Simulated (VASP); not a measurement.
Input:

```xyz
4
Lattice="3.8250 0.0000 0.0000 0.0000 3.8250 0.0000 0.0000 0.0000 3.8250" Properties=species:S:1:pos:R:3 pbc="T T T"
Cu     0.0000     1.9125     1.9125
Cu     1.9125     0.0000     1.9125
Cu     1.9125     1.9125     0.0000
Au     0.0000     0.0000     0.0000
```

The numbers are results of optB88-vdW, VASP's PBE PAW potentials (set 64) (plane waves; VASP), not measurements. Settings: 400 eV cut-off, 7×7×7 Γ-centred mesh, first-order Methfessel-Paxton smearing of 0.10 eV, potentials Cu Au.

Task: Give the stress tensor in GPa (positive for a compressed cell).

Result: 
```
-5.04   0.00   0.00
 0.00  -5.04   0.00
 0.00   0.00  -5.04
```
The pressure is its mean diagonal, -5.04 GPa.

The compound is Cu3Au in the L1_2 structure. The cell was not relaxed at this level. The run is one of a series of settings (AGGAC = 0.0, GGA = BO, LUSE_VDW = .TRUE., PARAM1 = 0.1833333333, PARAM2 = 0.22 against the base run), some of them coarse on purpose.
